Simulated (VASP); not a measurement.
VASP runs on CoO (rock salt, AFM-II order) share one base input (PBE GGA, plane waves, VASP's PBE PAW potentials (set 64)) and change the settings named in each case. All of them, those with a U too, ended in a metallic state with partly filled bands, as the nonzero −TS shows. Real CoO is an insulator. The runs kept the symmetry of the undistorted cell, and no start with broken orbital symmetry, which can open a gap and lower the energy with a U, was tried. The pressures belong to this metallic state.

### KPOINTS
```
Regular mesh
0
G
  8 8 8
```

INCAR:
```
# general
SYSTEM  = CoO
PREC    = Accurate
ENCUT   = 520
LREAL   = .False.   # projection in real space or not
LASPH   = .True.

# electronic loop
EDIFF   = 1E-6
NELM    = 100   # most electronic steps
ALGO    = Normal   # blocked Davidson
LMAXMIX = 4

# smearing
ISMEAR  = 0   # Gaussian
SIGMA   = 0.05

# functional
GGA     = PE

# spin
ISPIN   = 2   # spin-polarised
MAGMOM  = 3.0 -3.0 2*0.0

# ions
ISIF    = 2   # forces and stress, cell fixed

# output
LWAVE   = .False.
LCHARG  = .False.
LORBIT  = 10
```

**POSCAR**
```
CoO
8.69040
  0.5000000000   0.2500000000   0.2500000000
  0.2500000000   0.5000000000   0.2500000000
  0.2500000000   0.2500000000   0.5000000000
Co O
2 2
Cart
  0.0000000000   0.0000000000   0.0000000000
  0.5000000000   0.5000000000   0.5000000000
  0.2500000000   0.2500000000   0.2500000000
  0.7500000000   0.7500000000   0.7500000000
```

POTCAR, in this order: Co O (PBE.64 set). Program: vasp_std.

```tsv
change	E(σ→0) (eV/atom)	pressure (GPa)	−TS (eV)
base run	-6.5691	-11.33	-0.0018
LDAU = .TRUE., LDAUJ = 0 0, LDAUL = 2 -1, LDAUTYPE = 2, LDAUU = 3.0 0	-5.7647	-10.71	-0.0116
LDAU = .TRUE., LDAUJ = 0 0, LDAUL = 2 -1, LDAUTYPE = 2, LDAUU = 4.0 0	-5.5446	-10.26	-0.0109
LDAU = .TRUE., LDAUJ = 0 0, LDAUL = 2 -1, LDAUTYPE = 2, LDAUU = 5.0 0	-5.3367	-10.02	-0.0110
LDAU = .TRUE., LDAUJ = 0 0, LDAUL = 2 -1, LDAUTYPE = 2, LDAUU = 6.0 0	-5.1402	(withheld)	-0.0116
LDAU = .TRUE., LDAUJ = 0 0, LDAUL = 2 -1, LDAUTYPE = 2, LDAUU = 8.0 0	-4.7797	-10.23	-0.0137
LDAU = .TRUE., LDAUJ = 0 0, LDAUL = 2 -1, LDAUTYPE = 2, LDAUU = 5.0 0, LMAXMIX = 2	-5.3367	-9.98	-0.0110
```

### Question
What belongs in the gaps?

### Answer

- LDAU = .TRUE., LDAUJ = 0 0, LDAUL = 2 -1, LDAUTYPE = 2, LDAUU = 6.0 0, pressure (GPa): -9.85

Energies of different potentials or functionals have different zeros.

Left out are runs that ran out of time, are held back, or changed the cell or the kind of run, fixed moments of cells without a moment, rows past the twelfth, gaps on odd meshes, pressures of charged cells and columns that move by less than the noise.

The compound is CoO in the rock salt, AFM-II order structure. The cell was not relaxed at this level. The spin order is the one that the start imposed; others were not tried in this run.
